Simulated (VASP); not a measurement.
Output of a VASP run:

OSZICAR:
```
       N       E                     dE             d eps       ncg     rms          rms(c)
DAV:   1     0.478517488116E+02    0.47852E+02   -0.85749E+03  4472   0.118E+03
DAV:   2    -0.570792243321E+01   -0.53560E+02   -0.52602E+02  4520   0.300E+02
DAV:   3    -0.894711347870E+01   -0.32392E+01   -0.30101E+01  6291   0.395E+01
DAV:   4    -0.906300050250E+01   -0.11589E+00   -0.11488E+00  5786   0.814E+00
DAV:   5    -0.906725808200E+01   -0.42576E-02   -0.42541E-02  6454   0.109E+00    0.241E+01
DAV:   6    -0.906720946062E+01    0.48621E-04   -0.24420E-02  6861   0.145E+00    0.144E+01
DAV:   7    -0.907505624552E+01   -0.78468E-02   -0.45120E-02  6732   0.200E+00    0.247E-01
DAV:   8    -0.907473175251E+01    0.32449E-03   -0.25467E-03  5692   0.420E-01    0.629E-02
DAV:   9    -0.907474628993E+01   -0.14537E-04   -0.21868E-04  5631   0.136E-01    0.322E-02
DAV:  10    -0.907473960125E+01    0.66887E-05   -0.35682E-05  5935   0.482E-02    0.395E-02
DAV:  11    -0.907474047544E+01   -0.87418E-06   -0.38689E-06  5377   0.166E-02    0.143E-03
DAV:  12    -0.907474077272E+01   -0.29728E-06   -0.43478E-07  5374   0.611E-03    0.362E-03
DAV:  13    -0.907474062363E+01    0.14909E-06   -0.55112E-08  3111   0.207E-03    0.330E-04
DAV:  14    -0.907474062669E+01   -0.30593E-08   -0.82316E-09  3031   0.104E-03
   1 F= -.90747406E+01 E0= -.90754644E+01  d E =-.907474E+01
```

File OUTCAR:
```
------------------------ aborting loop because EDIFF is reached ----------------------------------------
  FORCE on cell =-STRESS in cart. coord.  units (eV):
  Direction    XX          YY          ZZ          XY          YZ          ZX
  --------------------------------------------------------------------------------------
  Total        0.0323052      0.0321276      0.0438413      0.0000000      0.0000000     -0.0573194
  in kB        0.8113301      0.8068697      1.1010530      0.0000000      0.0000000     -1.4395493
  external PRESSURE =       0.9064176 kB  Pullay stress =       0.0000000 kB
  volume of cell :       63.79
      direct lattice vectors                 reciprocal lattice vectors
     1.814938153 -3.143564888  0.004537345     0.275493203 -0.159055091 -0.000688733
     1.814938153  3.143564888  0.004537345     0.275493203  0.159055091 -0.000688733
     0.013976995  0.000000000  5.590798153    -0.000447166  0.000000000  0.178866456
 POSITION                                       TOTAL-FORCE (eV/Angst)
 -----------------------------------------------------------------------------------
      1.81843      1.04786      1.40224        -0.000000     -0.000205      0.000000
      1.82542     -1.04786      4.19764         0.000000      0.000205     -0.000000
 -----------------------------------------------------------------------------------
    total drift:                                0.000000     -0.000000      0.000000
  FREE ENERGIE OF THE ION-ELECTRON SYSTEM (eV)
  ---------------------------------------------------
  free  energy   TOTEN  =        -9.0747406267 eV

  energy  without entropy=       -9.0769120095  energy(sigma->0) =       -9.07546442

 reached required accuracy - stopping structural energy minimisation
```
(Selected blocks of OUTCAR.)

File POSCAR:
```
Dy
1
    1.8149381532    -3.1435648876     0.0045373454
    1.8149381532     3.1435648876     0.0045373454
    0.0139769954     0.0000000000     5.5907981528
Dy
2
Direct
  0.3333330000   0.6666670000   0.2500000000
  0.6666670000   0.3333330000   0.7500000000
```

### Question
Write an INCAR and KPOINTS that could have produced this output.

### Answer
Several could match; the one computed here: the input of the run itself, PBE GGA, plane waves, VASP's PBE PAW potentials (set 64).

### INCAR
```
SYSTEM = Dy
PREC = Accurate; ENCUT = 480; LREAL = .False.
LASPH = .True.
EDIFF = 1E-7; NELM = 100; ALGO = Normal
LMAXMIX = 6
ISMEAR = 1; SIGMA = 0.1
GGA = PE
IBRION = 2; NSW = 30; ISIF = 2
EDIFFG = -0.01
LWAVE = .False.; LCHARG = .False.
```

**KPOINTS**
```
Automatic
0
G
10 10 6
0 0 0
```

POTCAR, in this order: Dy_3 (PBE.64 set). Program: vasp_std.

The 4f electrons are frozen in the core of the lanthanide potential, so 4f levels, which can set the real gap, and their magnetism are missing.

The compound is Dy in the hcp structure. This cell was strained or had an atom moved on purpose.
